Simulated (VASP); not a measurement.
All values below come from PBE GGA, VASP's PBE PAW potentials (set 64) (plane waves; VASP 6.6.1).

A VASP calculation is set up with these files.

File KPOINTS:
```
Automatic mesh
0
Gamma
10 10 10
0 0 0
```

### INCAR
```
SYSTEM = Yb
PREC = Accurate; ENCUT = 400; LREAL = .FALSE.
LASPH = .TRUE.
EDIFF = 1E-6; NELM = 100; ALGO = Normal
LMAXMIX = 6
ISMEAR = 1; SIGMA = 0.1
GGA = PE
IBRION = 2; NSW = 60; ISIF = 3
EDIFFG = -0.01
LWAVE = .FALSE.; LCHARG = .FALSE.
```

**POSCAR**
```
Yb
1
    0.0000000000     2.7400000000     2.7400000000
    2.7400000000     0.0000000000     2.7400000000
    2.7400000000     2.7400000000     0.0000000000
Yb
1
Direct
  0.0000000000   0.0000000000   0.0000000000
```

POTCAR, in this order: Yb_2 (PBE.64 set). Program: vasp_std.

The resulting files:

OSZICAR:
```
       N       E                     dE             d eps       ncg     rms          rms(c)
DAV:   1     0.190288824814E+01    0.19029E+01   -0.38924E+03   808   0.710E+02
DAV:   2    -0.142872978061E+01   -0.33316E+01   -0.33075E+01   944   0.439E+01
DAV:   3    -0.144901237307E+01   -0.20283E-01   -0.20217E-01  1096   0.386E+00
DAV:   4    -0.144908232176E+01   -0.69949E-04   -0.69946E-04  1024   0.162E-01
DAV:   5    -0.144908240006E+01   -0.78298E-07   -0.78215E-07  1032   0.471E-03    0.753E+00
DAV:   6    -0.145758064290E+01   -0.84982E-02   -0.11680E-03   912   0.320E-01    0.451E+00
DAV:   7    -0.146244361812E+01   -0.48630E-02   -0.25352E-03   952   0.496E-01    0.518E-02
DAV:   8    -0.146245688308E+01   -0.13265E-04   -0.59477E-05   848   0.750E-02    0.153E-02
DAV:   9    -0.146245977568E+01   -0.28926E-05   -0.64408E-06  1064   0.253E-02    0.352E-03
DAV:  10    -0.146245876089E+01    0.10148E-05   -0.24932E-06   776   0.125E-02    0.286E-03
DAV:  11    -0.146245882054E+01   -0.59646E-07   -0.80717E-08   440   0.259E-03
   1 F= -.14624588E+01 E0= -.14622572E+01  d E =-.146246E+01
       N       E                     dE             d eps       ncg     rms          rms(c)
DAV:   1    -0.147178577203E+01   -0.93270E-02   -0.14375E-01   752   0.318E+00    0.386E-01
DAV:   2    -0.146643451938E+01    0.53513E-02   -0.44044E-03   768   0.601E-01    0.224E-01
DAV:   3    -0.146392022873E+01    0.25143E-02   -0.61578E-03   848   0.641E-01    0.900E-02
DAV:   4    -0.146391133663E+01    0.88921E-05   -0.65652E-05   752   0.835E-02    0.566E-02
DAV:   5    -0.146390925872E+01    0.20779E-05   -0.15295E-05  1024   0.240E-02    0.522E-03
DAV:   6    -0.146390949992E+01   -0.24120E-06   -0.12602E-07   440   0.324E-03
   2 F= -.14639095E+01 E0= -.14637566E+01  d E =-.145068E-02
       N       E                     dE             d eps       ncg     rms          rms(c)
DAV:   1    -0.146928752835E+01   -0.53783E-02   -0.90130E-02   752   0.252E+00    0.306E-01
DAV:   2    -0.146593011059E+01    0.33574E-02   -0.27582E-03   768   0.476E-01    0.177E-01
DAV:   3    -0.146435490993E+01    0.15752E-02   -0.38683E-03   840   0.508E-01    0.724E-02
DAV:   4    -0.146434940675E+01    0.55032E-05   -0.44776E-05   752   0.676E-02    0.411E-02
DAV:   5    -0.146434925606E+01    0.15070E-06   -0.77070E-06  1000   0.167E-02
   3 F= -.14643493E+01 E0= -.14642231E+01  d E =-.189044E-02
```

### OUTCAR
```
------------------------ aborting loop because EDIFF is reached ----------------------------------------
  FORCE on cell =-STRESS in cart. coord.  units (eV):
  Direction    XX          YY          ZZ          XY          YZ          ZX
  --------------------------------------------------------------------------------------
  Total       -0.0066487     -0.0066487     -0.0066487     -0.0000000      0.0000000     -0.0000000
  in kB       -0.2667797     -0.2667797     -0.2667797     -0.0000000      0.0000000     -0.0000000
  external PRESSURE =      -0.2667797 kB  Pullay stress =       0.0000000 kB
  volume of cell :       39.93
      direct lattice vectors                 reciprocal lattice vectors
    -0.000000000  2.712818168  2.712818168    -0.184310178  0.184310178  0.184310178
     2.712818168 -0.000000000  2.712818168     0.184310178 -0.184310178  0.184310178
     2.712818168  2.712818168  0.000000000     0.184310178  0.184310178 -0.184310178
 POSITION                                       TOTAL-FORCE (eV/Angst)
 -----------------------------------------------------------------------------------
      0.00000      0.00000      0.00000         0.000000      0.000000     -0.000000
 -----------------------------------------------------------------------------------
    total drift:                                0.000000     -0.000000     -0.000000
  FREE ENERGIE OF THE ION-ELECTRON SYSTEM (eV)
  ---------------------------------------------------
  free  energy   TOTEN  =        -1.4643492561 eV

  energy  without entropy=       -1.4639706863  energy(sigma->0) =       -1.46422307

 reached required accuracy - stopping structural energy minimisation
```
(Selected blocks of OUTCAR.)

File CONTCAR:
```
Yb
   1.00000000000000
    -0.0000000000000000    2.7128181680339507    2.7128181680339507
     2.7128181680339507   -0.0000000000000000    2.7128181680339507
     2.7128181680339507    2.7128181680339507    0.0000000000000000
  Yb
     1
Direct
     0.0000000000000000    0.0000000000000000    0.0000000000000000
```

The 4f electrons are frozen in the core of the lanthanide potential, so the 4f levels are missing from the bands. In divalent Yb this shell is full and carries no moment. Energy and stress use the plane-wave basis of the starting cell.

The crystal is elemental Yb, a metal, in the fcc structure. This run relaxes it. Symmetry was kept, so distortions that lower it aren't found.
